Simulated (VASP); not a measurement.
Consider the following.

```yaml
crystal:
  lattice:
    - [6.28623, 0.00000, 0.00000]
    - [0.00000, 6.28623, 0.00000]
    - [0.00000, 0.00000, 6.28623]
  atoms:
    - { symbol: Cs, position: [0.49348, 0.49751, 0.50359] }
    - { symbol: Sn, position: [0.01542, 0.00600, 0.99864] }
    - { symbol: I, position: [0.49580, 0.00079, 0.98626] }
    - { symbol: I, position: [0.99218, 0.50471, 0.01594] }
    - { symbol: I, position: [0.00312, 0.99100, 0.49556] }
```

Computed with PBE GGA, VASP's PBE PAW potentials (set 64) (plane waves; VASP). Numerical set-up: 300 eV cut-off, 2×2×2 Γ-centred mesh, Fermi-Dirac smearing of 0.010 eV, potentials Cs_sv Sn_d I.

At this cut-off the stress carries a Pulay error, which pulls relaxed volumes low.

**Question.** Which forces act on the atoms, in eV/Å?

**Answer.** 
```
atom      Fx      Fy      Fz
----  ------  ------  ------
Cs1    0.007   0.012  -0.007
Sn2    0.271   0.090   0.011
I3    -0.167  -0.056  -0.044
I4    -0.085   0.065   0.116
I5    -0.027  -0.111  -0.075
```

**Question.** Give the stress tensor in GPa (positive for a compressed cell).

**Answer.** 
```
1.28  0.01  0.03
0.01  1.15  0.03
0.03  0.03  1.20
```
The pressure is its mean diagonal, 1.21 GPa.

The structure comes from a computed database's CsSnI3 entry; how it stands against other phases isn't given here. The cell was not relaxed at this level, atoms are displaced from their ideal sites. The k-mesh is coarse (spacing up to 0.50 per Å, 2π included), so the numbers may not be converged in it.
